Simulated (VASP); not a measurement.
Calculation: r2SCAN meta-GGA, VASP's PBE PAW potentials (set 64) (plane waves; VASP).

Input for VASP

INCAR:
```
# general
SYSTEM  = Li2Se
PREC    = Accurate
ENCUT   = 520   # plane-wave cut-off (eV)
LREAL   = .FALSE.
LASPH   = .TRUE.

# electronic loop
EDIFF   = 1E-6   # SCF stop (eV)
NELM    = 100
ALGO    = Normal   # blocked Davidson
LMAXMIX = 4   # l cut-off of mixed one-centre charges
LMIXTAU = .TRUE.

# smearing
ISMEAR  = 0   # Gaussian
SIGMA   = 0.05   # width (eV)

# functional
METAGGA = R2SCAN

# ions
IBRION  = 2   # conjugate gradients
NSW     = 60
ISIF    = 3   # ions, shape and volume
EDIFFG  = -0.01   # ionic stop

# output
LWAVE   = .FALSE.
LCHARG  = .FALSE.
```

POSCAR:
```
Li2Se
1
    0.0000000000     3.0000000000     3.0000000000
    3.0000000000     0.0000000000     3.0000000000
    3.0000000000     3.0000000000     0.0000000000
Li Se
2 1
Direct
  0.2500000000   0.2500000000   0.2500000000
  0.7500000000   0.7500000000   0.7500000000
  0.0000000000   0.0000000000   0.0000000000
```

File KPOINTS:
```
Automatic mesh
0
G
  7 7 7
```

POTCAR, in this order: Li_sv Se (PBE.64 set). Program: vasp_std.

What VASP printed:

### OSZICAR
```
       N       E                     dE             d eps       ncg     rms          rms(c)
DAV:   1     0.242263889570E+02    0.24226E+02   -0.57251E+03   400   0.120E+03
DAV:   2    -0.187094984693E+02   -0.42936E+02   -0.41569E+02   512   0.193E+02
DAV:   3    -0.249084704941E+02   -0.61990E+01   -0.61807E+01   686   0.571E+01
DAV:   4    -0.251551248675E+02   -0.24665E+00   -0.24646E+00   580   0.130E+01
DAV:   5    -0.251596425304E+02   -0.45177E-02   -0.45172E-02   582   0.169E+00    0.305E+00
DAV:   6    -0.235167886552E+02    0.16429E+01   -0.74135E-01   594   0.600E+00    0.227E+00
DAV:   7    -0.231608647419E+02    0.35592E+00   -0.23601E-01   430   0.513E+00    0.632E-01
DAV:   8    -0.240556373514E+02   -0.89477E+00   -0.49792E-01   446   0.516E+00    0.524E-01
DAV:   9    -0.238194684948E+02    0.23617E+00   -0.19783E-02   450   0.162E+00    0.441E-01
DAV:  10    -0.233358283339E+02    0.48364E+00   -0.11566E-01   404   0.332E+00    0.212E-01
DAV:  11    -0.233612093007E+02   -0.25381E-01   -0.63160E-02   406   0.367E+00    0.252E-01
DAV:  12    -0.233807168997E+02   -0.19508E-01   -0.48782E-03   568   0.100E+00    0.275E-01
DAV:  13    -0.233880159699E+02   -0.72991E-02   -0.72372E-04   494   0.328E-01    0.201E-01
DAV:  14    -0.234339900021E+02   -0.45974E-01   -0.21488E-02   406   0.209E+00    0.621E-02
DAV:  15    -0.234333869659E+02    0.60304E-03   -0.45602E-04   456   0.282E-01    0.723E-02
DAV:  16    -0.234330331047E+02    0.35386E-03   -0.47674E-05   468   0.765E-02    0.728E-02
DAV:  17    -0.234338889580E+02   -0.85585E-03   -0.19385E-04   404   0.146E-01    0.444E-02
DAV:  18    -0.234343968681E+02   -0.50791E-03   -0.77629E-04   404   0.254E-01    0.421E-02
DAV:  19    -0.234345046286E+02   -0.10776E-03   -0.76750E-05   406   0.121E-01    0.294E-02
DAV:  20    -0.234345020704E+02    0.25582E-05   -0.11512E-05   480   0.409E-02    0.183E-02
DAV:  21    -0.234345462634E+02   -0.44193E-04   -0.10793E-05   404   0.444E-02    0.790E-03
DAV:  22    -0.234345672824E+02   -0.21019E-04   -0.15359E-05   404   0.573E-02    0.229E-03
DAV:  23    -0.234345661096E+02    0.11727E-05   -0.16171E-06   426   0.166E-02    0.154E-03
DAV:  24    -0.234345658267E+02    0.28297E-06   -0.38851E-07   216   0.104E-02
   1 F= -.23434566E+02 E0= -.23434566E+02  d E =-.234346E+02
       N       E                     dE             d eps       ncg     rms          rms(c)
DAV:   1    -0.234368953073E+02   -0.23292E-02   -0.32649E-02   404   0.134E+00    0.264E-01
DAV:   2    -0.234355865126E+02    0.13088E-02   -0.41421E-03   536   0.567E-01    0.146E-01
DAV:   3    -0.234350284672E+02    0.55805E-03   -0.15621E-03   418   0.373E-01    0.629E-02
DAV:   4    -0.234330201595E+02    0.20083E-02   -0.22399E-03   400   0.727E-01    0.349E-02
DAV:   5    -0.234345610050E+02   -0.15408E-02   -0.24918E-03   400   0.750E-01    0.190E-02
DAV:   6    -0.234353756633E+02   -0.81466E-03   -0.20684E-04   400   0.194E-01    0.533E-03
DAV:   7    -0.234354505942E+02   -0.74931E-04   -0.50243E-05   404   0.102E-01    0.191E-03
DAV:   8    -0.234354451115E+02    0.54826E-05   -0.27853E-06   420   0.270E-02    0.873E-04
DAV:   9    -0.234354474838E+02   -0.23722E-05   -0.16240E-07   224   0.552E-03    0.537E-04
DAV:  10    -0.234354472862E+02    0.19755E-06   -0.16135E-07   206   0.554E-03
   2 F= -.23435447E+02 E0= -.23435447E+02  d E =-.881460E-03
       N       E                     dE             d eps       ncg     rms          rms(c)
DAV:   1    -0.234358463000E+02   -0.39882E-03   -0.58286E-03   404   0.564E-01    0.111E-01
DAV:   2    -0.234356144597E+02    0.23184E-03   -0.74838E-04   554   0.238E-01    0.618E-02
DAV:   3    -0.234355276706E+02    0.86789E-04   -0.27713E-04   426   0.160E-01    0.265E-02
DAV:   4    -0.234351830685E+02    0.34460E-03   -0.37902E-04   400   0.300E-01    0.149E-02
DAV:   5    -0.234354119732E+02   -0.22890E-03   -0.45906E-04   400   0.323E-01    0.796E-03
DAV:   6    -0.234355872264E+02   -0.17525E-03   -0.48225E-05   400   0.954E-02    0.222E-03
DAV:   7    -0.234356003381E+02   -0.13112E-04   -0.97472E-06   404   0.452E-02    0.871E-04
DAV:   8    -0.234355970521E+02    0.32860E-05   -0.45270E-07   222   0.108E-02    0.331E-04
DAV:   9    -0.234355977340E+02   -0.68191E-06   -0.37680E-08   204   0.265E-03
   3 F= -.23435598E+02 E0= -.23435598E+02  d E =-.103191E-02
```

OUTCAR:
```
------------------------ aborting loop because EDIFF is reached ----------------------------------------
  FORCE on cell =-STRESS in cart. coord.  units (eV):
  Direction    XX          YY          ZZ          XY          YZ          ZX
  --------------------------------------------------------------------------------------
  Total       -0.0204227     -0.0204227     -0.0204227     -0.0000000     -0.0000000      0.0000000
  in kB       -0.6125566     -0.6125566     -0.6125566     -0.0000000     -0.0000000      0.0000000
  external PRESSURE =      -0.6125566 kB  Pullay stress =       0.0000000 kB
  volume of cell :       53.42
      direct lattice vectors                 reciprocal lattice vectors
    -0.000000000  2.989158209  2.989158209    -0.167271173  0.167271173  0.167271173
     2.989158209 -0.000000000  2.989158209     0.167271173 -0.167271173  0.167271173
     2.989158209  2.989158209  0.000000000     0.167271173  0.167271173 -0.167271173
 POSITION                                       TOTAL-FORCE (eV/Angst)
 -----------------------------------------------------------------------------------
      1.49458      1.49458      1.49458         0.000000     -0.000000     -0.000000
      4.48374      4.48374      4.48374        -0.000000     -0.000000      0.000000
      0.00000      0.00000      0.00000        -0.000000      0.000000      0.000000
 -----------------------------------------------------------------------------------
    total drift:                                0.000000     -0.000000      0.000000
  FREE ENERGIE OF THE ION-ELECTRON SYSTEM (eV)
  ---------------------------------------------------
  free  energy   TOTEN  =       -23.4355977340 eV

  energy  without entropy=      -23.4355977340  energy(sigma->0) =      -23.43559773

 reached required accuracy - stopping structural energy minimisation
```
(Selected blocks of OUTCAR.)

**CONTCAR**
```
Li2Se
   1.00000000000000
    -0.0000000000000000    2.9891582088296147    2.9891582088296147
     2.9891582088296147   -0.0000000000000000    2.9891582088296147
     2.9891582088296147    2.9891582088296147    0.0000000000000000
  Li              Se
     2     1
Direct
     0.2500000000000000    0.2500000000000000    0.2500000000000000
     0.7500000000000000    0.7500000000000000    0.7500000000000000
     0.0000000000000000    0.0000000000000000    0.0000000000000000
```

The compound is Li2Se in the antifluorite structure. This run relaxes it. Symmetry was kept, so distortions that lower it aren't found.
